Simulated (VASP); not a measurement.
## A VASP study of HgIr (revPBE + D3(BJ)): structure first, properties next

Wanted: the relaxed cell of HgIr and its properties. The steps: rough relaxation of the start cell, full relaxation (revPBE + D3(BJ)), single point with fields (revPBE + D3(BJ)), bands along the symmetry lines (revPBE + D3(BJ)), density of states (revPBE + D3(BJ)) and bands along the symmetry lines (revPBE + D3(BJ) + SOC). The cell is invented: it takes the structure of a Materials Project entry for ZnIr (space group 187 there), with some of its atoms replaced by other elements, volume scaled by an estimate. It may not be a known or stable phase.

Program: VASP 6.6.1. Level of theory: revPBE with D3(BJ); plane waves and PAW (Hg, Ir), in the first sound run; inputs show where later runs differ. Results are calculated unless marked as measured.

## 1. The structure

Before any relaxation, the start is as follows. Symmetry: P-6m2, No. 187, hexagonal system. Conventional cell: a = 3.038 Å, b = 3.038 Å, c = 4.554 Å, α = 90.00°, β = 90.00°, γ = 120.00°. Nearest to Hg lie 6 Ir at 2.87 Å and 6 Hg at 3.04 Å. Nearest to Ir lie 6 Hg at 2.87 Å and 6 Ir at 3.04 Å. It derives from ZnIr. it takes the structure of a Materials Project entry for ZnIr (space group 187 there), with some of its atoms replaced by other elements, volume scaled by an estimate. Farther neighbours are not listed.

## 2. Rough relaxation of the start cell

The start is only an estimate, so a cheap relaxation brings it near a minimum before any careful run. revPBE by itself binds more weakly than PBE and expands cells; dispersion terms fitted to it are the larger for that. A dispersion term adds the long-range attraction that semilocal functionals lack. D3 with Becke-Johnson damping keeps a finite attraction at short range.

File INCAR:

```
SYSTEM = HgIr
PREC = Normal
ENCUT = 400
EDIFF = 1E-05
NELM = 60
ISMEAR = 1
SIGMA = 0.2
LREAL = .FALSE.
ALGO = Fast
GGA = RE
IVDW = 12
NBANDS = 16
LORBIT = 11
LWAVE = .FALSE.
LCHARG = .FALSE.
IBRION = 2
NSW = 40
ISIF = 3
EDIFFG = -0.04
```

File POSCAR:

```
HgIr
1.0
    3.0375060000      0.0000000000      0.0000000000
   -1.5187530000      2.6305580000      0.0000000000
    0.0000000000      0.0000000000      4.5541740000
Hg Ir
1 1
Direct
    0.6666666700      0.3333333300      0.5000000000
    0.0000000000      0.0000000000      0.0000000000
```

File KPOINTS:

```
Automatic mesh
0
Gamma
6 6 4
0 0 0
```

Potentials, in the order of the species: Hg and Ir (PBE family, release 64).

Command:

```sh
> mpirun -np 1 vasp_std
```

What it wrote:

```text
[banner, memory and clock lines left out]
running    1 mpi-ranks, on    1 nodes
 distrk:  each k-point on    1 cores,    1 groups
 distr:  one band on    1 cores,    1 groups

 POSCAR found type information on POSCAR HgIr
 POSCAR found :  2 types and       2 ions
|                                                                             |
|               ----> ADVICE to this user running VASP <----                  |
|                                                                             |
|     You enforced a specific xc type in the INCAR file but a different       |
|     [... a line on the potential file left out ...]
|     I HOPE YOU KNOW WHAT YOU ARE DOING!                                     |
|                                                                             |

 LDA part: xc-table for (Slater+PW92), standard interpolation
 POSCAR, INCAR and KPOINTS ok, starting setup
 FFT: planning ... GRIDC
 FFT: planning ... GRID_SOFT
 FFT: planning ... GRID
 WAVECAR not read
 entering main loop
       N       E                     dE             d eps       ncg     rms          rms(c)
DAV:   1     0.135137957193E+03    0.13514E+03   -0.87522E+03   688   0.101E+03
DAV:   2    -0.418831398450E+01   -0.13933E+03   -0.13273E+03   672   0.301E+02
DAV:   3    -0.730111797154E+01   -0.31128E+01   -0.30959E+01   904   0.515E+01
DAV:   4    -0.731655235561E+01   -0.15434E-01   -0.15433E-01   752   0.334E+00
DAV:   5    -0.731682665983E+01   -0.27430E-03   -0.27430E-03   920   0.452E-01    0.115E+01
RMM:   6    -0.694698451846E+01    0.36984E+00   -0.48210E-01   672   0.706E+00    0.729E+00
RMM:   7    -0.687173606270E+01    0.75248E-01   -0.24287E-01   672   0.394E+00    0.240E+00
RMM:   8    -0.686987918380E+01    0.18569E-02   -0.33195E-02   672   0.207E+00    0.220E-01
RMM:   9    -0.686975135566E+01    0.12783E-03   -0.34138E-03   673   0.524E-01    0.175E-01
RMM:  10    -0.686958931338E+01    0.16204E-03   -0.96483E-04   672   0.351E-01    0.104E-01
RMM:  11    -0.686961049417E+01   -0.21181E-04   -0.18978E-04   647   0.102E-01    0.149E-02
RMM:  12    -0.686961366421E+01   -0.31700E-05   -0.27438E-05   495   0.400E-02
   1 F= -.90223598E+01 E0= -.90205028E+01  d E =-.902236E+01
 curvature:   0.00 expect dE= 0.000E+00 dE for cont linesearch  0.000E+00
 trial: gam= 0.00000 g(F)=  0.676E-44 g(S)=  0.634E+00 ort = 0.000E+00 (trialstep = 0.100E+01)
 search vector abs. value=  0.634E+00
 bond charge predicted
       N       E                     dE             d eps       ncg     rms          rms(c)
DAV:   1    -0.147491745341E+02   -0.78796E+01   -0.19835E+02   672   0.173E+02    0.296E+01
RMM:   2    -0.680952510472E+01    0.79396E+01   -0.13917E+01   672   0.405E+01    0.512E+00
RMM:   3    -0.614669520675E+01    0.66283E+00   -0.21536E+00   672   0.119E+01    0.331E+00
RMM:   4    -0.610065347082E+01    0.46042E-01   -0.18234E-01   672   0.456E+00    0.278E+00
RMM:   5    -0.608930901115E+01    0.11344E-01   -0.44498E-02   676   0.179E+00    0.146E+00
RMM:   6    -0.608832373898E+01    0.98527E-03   -0.19145E-02   672   0.163E+00    0.165E-01
RMM:   7    -0.608839024334E+01   -0.66504E-04   -0.28030E-03   678   0.537E-01    0.130E-01
RMM:   8    -0.608843056888E+01   -0.40326E-04   -0.76354E-04   680   0.232E-01    0.101E-01
RMM:   9    -0.608844832382E+01   -0.17755E-04   -0.15630E-04   631   0.951E-02    0.887E-02
RMM:  10    -0.608845405093E+01   -0.57271E-05   -0.67267E-05   558   0.851E-02
   2 F= -.87771565E+01 E0= -.87767109E+01  d E =0.245203E+00
[...]
3 F= -.91642776E+01 E0= -.91637878E+01  d E =-.141918E+00
[...]
4 F= -.91645023E+01 E0= -.91640496E+01  d E =-.142142E+00
[...]
5 F= -.91916825E+01 E0= -.91902332E+01  d E =-.271802E-01
[...]
6 F= -.91918265E+01 E0= -.91905190E+01  d E =-.273242E-01
[...]
7 F= -.91918192E+01 E0= -.91905450E+01  d E =-.273169E-01
[...]
8 F= -.91915983E+01 E0= -.91903339E+01  d E =0.220929E-03
 trial-energy change:    0.000221  1 .order    0.000233   -0.000625    0.001090
 step:   0.3160(harm=  0.3160)  dis= 0.00000  next Energy=    -9.191933 (dE=-0.114E-03)
 bond charge predicted
       N       E                     dE             d eps       ncg     rms          rms(c)
DAV:   1    -0.684359296095E+01    0.65229E-02   -0.69432E-02   672   0.340E+00    0.368E-01
RMM:   2    -0.684081410179E+01    0.27789E-02   -0.51373E-03   672   0.846E-01    0.120E-01
RMM:   3    -0.684058752127E+01    0.22658E-03   -0.87460E-04   672   0.283E-01    0.179E-01
RMM:   4    -0.684054473775E+01    0.42784E-04   -0.82285E-05   612   0.899E-02    0.119E-01
RMM:   5    -0.684053994847E+01    0.47893E-05   -0.23400E-05   477   0.498E-02
   9 F= -.91919346E+01 E0= -.91906595E+01  d E =-.115434E-03
 curvature:  -0.17 expect dE=-0.155E-04 dE for cont linesearch -0.137E-04
 trial: gam= 0.00000 g(F)=  0.597E-44 g(S)=  0.934E-04 ort =-0.250E-03 (trialstep = 0.757E+00)
 search vector abs. value=  0.934E-04
 reached required accuracy - stopping structural energy minimisation
```

It took 13 s on 1 MPI rank of AMD EPYC 9R14 (Zen 4), shared host; peak memory 0.11 GiB.

Lines that name or quote the potential files are left out of all logs, and their timing lines are given in words.

OUTCAR, selected parts (step 2):

```text
ion  position               nearest neighbor table
   1  0.667  0.333  0.500-   2 2.87   2 2.87   2 2.87   2 2.87   2 2.87   2 2.87
   2  0.000  0.000  0.000-   1 2.87   1 2.87   1 2.87   1 2.87   1 2.87   1 2.87

  LATTYP: Found a hexagonal cell.
 ALAT       =     3.0375060000
 C/A-ratio  =     1.4993135816

 Subroutine GETGRP returns: Found 12 space group operations
 (whereof 12 operations were pure point group operations)

The static configuration has the point symmetry D_3h.

 Found     21 irreducible k-points:

   k-points           NKPTS =     21   k-points in BZ     NKDIM =     21   number of bands    NBANDS=     16

   dimension x,y,z NGX =    16 NGY =   16 NGZ =   24
   dimension x,y,z NGXF=    32 NGYF=   32 NGZF=   48

   ENCUT  =  400.0 eV  29.40 Ry    5.42 a.u.   4.95  4.95  7.43*2*pi/ulx,y,z

   NELECT =      21.0000    total number of electrons

 k-points in reciprocal lattice and weights: Automatic mesh
   0.00000000  0.00000000  0.00000000       0.007
   0.16666667  0.00000000  0.00000000       0.042
   0.33333333 -0.00000000  0.00000000       0.042
   0.50000000  0.00000000  0.00000000       0.021
   0.16666667  0.16666667  0.00000000       0.042
   0.33333333  0.16666667  0.00000000       0.083
   0.33333333  0.33333333  0.00000000       0.014
   0.00000000  0.00000000  0.25000000       0.014
   0.16666667  0.00000000  0.25000000       0.083
[...]
0.33333333  0.16666667  0.50000000       0.083
   0.33333333  0.33333333  0.50000000       0.014

 Edisp (eV)   -2.34148

 average (electrostatic) potential at core
       1 -37.3442       2 -51.3783

 E-fermi :   6.6090

 k-point     1 :       0.0000    0.0000    0.0000
  band No.  band energies     occupation
    ...
      8       4.3627      2.00000
      9       4.3627      2.00000
     10       5.3788      2.00000
     11       6.4905      1.83318
     12       6.4905      1.83318
     13      10.4145     -0.00000
     14      20.8382      0.00000
     15      23.3712      0.00000
     16      23.5368      0.00000

 k-point     2 :       0.1667    0.0000    0.0000
  band No.  band energies     occupation
    ...
      7       2.7849      2.00000
      8       4.0491      2.00000
      9       4.2122      2.00000
     10       5.0255      2.00000
     11       6.4405      2.00028
     12       8.6683     -0.00000
     13      10.3811     -0.00000
     14      18.6046      0.00000
     15      21.1836      0.00000
     16      22.3322      0.00000

 k-point     3 :       0.3333   -0.0000    0.0000
  band No.  band energies     occupation
    ...
      7       2.8114      2.00000
      8       3.3431      2.00000
      9       5.1237      2.00000
     10       6.3379      2.06655
     11       6.6457      0.69480
     12      10.5806     -0.00000
     13      11.9147      0.00000
     14      12.5860      0.00000
     15      17.6253      0.00000
     16      19.9195      0.00000

 Edisp (eV)   -2.35139

  Total      -0.04371    -0.04371    -0.00724     0.00000    -0.00000     0.00000
  in kB      -2.09446    -2.09447    -0.34698     0.00000    -0.00000     0.00000
  external pressure =       -1.51 kB  Pullay stress =        0.00 kB

  energy-cutoff  :      400.00
  volume of cell :       33.44
      direct lattice vectors                 reciprocal lattice vectors
     2.893153413  0.000000000  0.000000000     0.345643613  0.199557389  0.000000000
    -1.446576706  2.505544902  0.000000000    -0.000000000  0.399114779  0.000000000
    -0.000000000 -0.000000000  4.612679811    -0.000000000 -0.000000000  0.216793717

 POSITION                                       TOTAL-FORCE (eV/Angst)
 -----------------------------------------------------------------------------------
      1.44658      0.83518      2.30634        -0.000000     -0.000000      0.000000
      0.00000      0.00000      0.00000         0.000000      0.000000     -0.000000
 -----------------------------------------------------------------------------------
    total drift:                               -0.000004      0.000003      0.000000

  FREE ENERGIE OF THE ION-ELECTRON SYSTEM (eV)
  ---------------------------------------------------
  free  energy   TOTEN  =        -9.1919346168 eV

  energy  without entropy=       -9.1881091561  energy(sigma->0) =       -9.19065946

 reached required accuracy - stopping structural energy minimisation

 total charge
# of ion       s       p       d       tot
------------------------------------------
    1        0.754   0.545   9.359  10.659
    2        0.558   0.488   7.023   8.069
--------------------------------------------------
tot          1.312   1.034  16.382  18.728

[... 3 further parts left out ...]
```

CONTCAR:

```
HgIr
   1.00000000000000
     2.8931534129037506    0.0000000000000000    0.0000000000000000
    -1.4465767064518753    2.5055449024653518    0.0000000000000000
    -0.0000000000000000   -0.0000000000000000    4.6126798105570090
  Hg              Ir
     1     1
Direct
     0.6666666699999979    0.3333333300000021    0.5000000000000000
     0.0000000000000000    0.0000000000000000    0.0000000000000000
```

This run has no spin polarisation. Its electron count is odd, so without a moment it is a metal by construction. The k-mesh is coarse for a metal. This relaxation is a rough one on cheap settings, only to bring the start near its minimum. The PAW data sets were made with PBE, which is usual practice but a small mismatch for other functionals. After so large a change of volume the plane waves of the start cell no longer fit, so the final stress carries a basis-set error. Dispersion corrections of this kind ignore metallic screening and tend to overbind metals. The run keeps the 12 symmetry operations of its start, so it cannot find a distortion of lower symmetry.

Relaxation path:

| step | energy less that of the first step (eV) | largest force (eV/Å) | pressure (GPa) | volume (Å³) |
| --- | --- | --- | --- | --- |
| 1 | 0.0000 | 0.0000 | -12.41 | 36.39 |
| 2 | 0.2452 | 0.0000 | 37.32 | 29.44 |
| 3 | -0.1419 | 0.0000 | 0.81 | 33.48 |
| 4 | -0.1421 | 0.0000 | 1.18 | 33.40 |
| 5 | -0.1693 | 0.0000 | 0.44 | 33.35 |
| 6 | -0.1695 | 0.0000 | 0.52 | 33.36 |
| 7 | -0.1695 | 0.0000 | 0.48 | 33.36 |
| 8 | -0.1692 | 0.0000 | -0.81 | 33.57 |
| 9 | -0.1696 | 0.0000 | -0.15 | 33.44 |

| conventional cell, symmetrised | before | after | change |
| --- | --- | --- | --- |
| a (Å) | 3.038 | 2.893 | -4.8 % |
| b (Å) | 3.038 | 2.893 | -4.8 % |
| c (Å) | 4.554 | 4.613 | +1.3 % |
| volume (Å³/atom) | 18.19 | 16.72 | -8.1 % |

Final coordinates:

```xyz
2
Lattice="2.8932 0.0000 0.0000 -1.4466 2.5055 0.0000 0.0000 0.0000 4.6127" Properties=species:S:1:pos:R:3 pbc="T T T"
Hg    1.4466    0.8352    2.3063
Ir    0.0000    0.0000    0.0000
```

This step gave:

| Quantity | Value |
| --- | --- |
| electrons | 21 |
| bands | 16 |
| irreducible k points | 21 |
| symmetry operations | 12 |
| free energy (TOTEN) | -9.192 eV |
| energy at zero smearing | -9.191 eV |
| Fermi energy | 6.609 eV |
| pressure | -0.1512 GPa |
| metallic | yes |
| SCF cycles over all ionic steps | 62 |

It ends with forces that vanish by symmetry and a pressure of -0.15 GPa.

[end of part 1 of 4]

[Lines on the potential files, build, host, timing and source positions are cut from VASP's logs without a mark.]

[Logs are printed without paths, hosts, clocks, repeated set-up lines and the standing remarks that a program may print on its own settings, such as how far it seeks lower states.]

[Hosts, paths, dates, database ids (printed as entryN), source tags and the programs' standing remarks are cut or masked in the printed files.]

[A measured line is paired with the nearest computed mode of its activity, which favours agreement.]

[In band tables of VASP the shares of atoms and orbitals are scaled to a sum of 1 inside the atoms' spheres.]
